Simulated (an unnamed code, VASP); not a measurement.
# W2NCl2 in VASP and in the unnamed code

File INCAR:

```
SYSTEM = W2NCl2
  PREC = Accurate
  ENCUT = 520
  EDIFF = 1E-6
  ISMEAR = 0
  SIGMA = 0.1
  LREAL = .False.
  LASPH = .True.
  NELM = 80
  ALGO = Normal
  ISIF = 2
  LWAVE = .False.
  LCHARG = .False.
  LDIPOL = .True.
  IDIPOL = 3
  DIPOL = 0.5 0.5 0.500
  GGA = PE
  IVDW = 12
  NBANDS = 32
```

The input KPOINTS:

```
regular mesh
0
Gamma
  6 6 1
  0 0 0
```

File POSCAR:

```
W2NCl2
1.0
    3.0785600000      0.0000000000      0.0000000000
   -1.5392800000      2.6661111671      0.0000000000
    0.0000000000      0.0000000000     34.0000000000
W N Cl
2 1 2
Direct
    0.3333333333      0.6666666667      0.5365114427
    0.6666666667      0.3333333333      0.4634885573
    0.0000000000      0.0000000000      0.5000000000
    0.0000000000      0.0000000000      0.5886535407
    0.0000000000      0.0000000000      0.4113464593
```

Input for the unnamed code:

```yaml
crystal:
  lattice:
    - [3.07856, 0.0, 0.0]
    - [-1.53928, 2.6661111671, 0.0]
    - [0.0, 0.0, 34.0]
  atoms:
    - { symbol: W, position: [0.3333333333, 0.6666666667, 0.5365114427] }
    - { symbol: W, position: [0.6666666667, 0.3333333333, 0.4634885573] }
    - { symbol: "N", position: [0.0, 0.0, 0.5] }
    - { symbol: Cl, position: [0.0, 0.0, 0.5886535407] }
    - { symbol: Cl, position: [0.0, 0.0, 0.4113464593] }
  periodic: [true, true, false]
basis:
  ecutwfc: 420
kpoints:
  mp_grid: { grid: [6, 6, 1] }
hamiltonian:
  xc: pbe
  dispersion: d3bj
scf:
  occupations: { method: gaussian, width: 0.1 }
output:
  forces: true
  stress: true
  eigenvalues: true
```

The cell was built by a generator and needn't be a form met in nature.

Alike in both runs: task single point; functional PBE; dispersion D3(BJ); k mesh 6 × 6 × 1; occupations gaussian, width 0.1 eV; no spin polarisation.

|  | VASP | unnamed code |
| --- | --- | --- |
| version | VASP 6.6.1 | unnamed code |
| potentials or method | VASP PAW PBE potentials, release 64 (W_sv, N, Cl) | scalar-relativistic, plane waves, PAW |
| plane-wave cutoff (eV) | 520 | 420 |
| valence electrons in the cell | 47 | 47 |

|  | VASP | unnamed code | unnamed code less VASP |
| --- | --- | --- | --- |
| gap on the k mesh at the Fermi level (eV) | none | none | - |
| rms of the force components (eV/Å) | 0.978 | 0.982 | +0.0037 |
| work function, face that differs most (eV) | 3.18 | 3.32 | +0.147 |

Atom by atom the forces differ by 0.019 eV/Å (rms over components). A gap of «none» marks a metal or a gap that the smearing closes. The unnamed code warned: «slab_cell_height_set».

Caveats: the k mesh is coarse (spacing up to 0.39 Å⁻¹), so the values aren't converged; an odd number of electrons without spin polarisation forces a metal; a magnetic or distorted state may lie lower. The runs have no spin-orbit coupling, so splittings on W are missing.
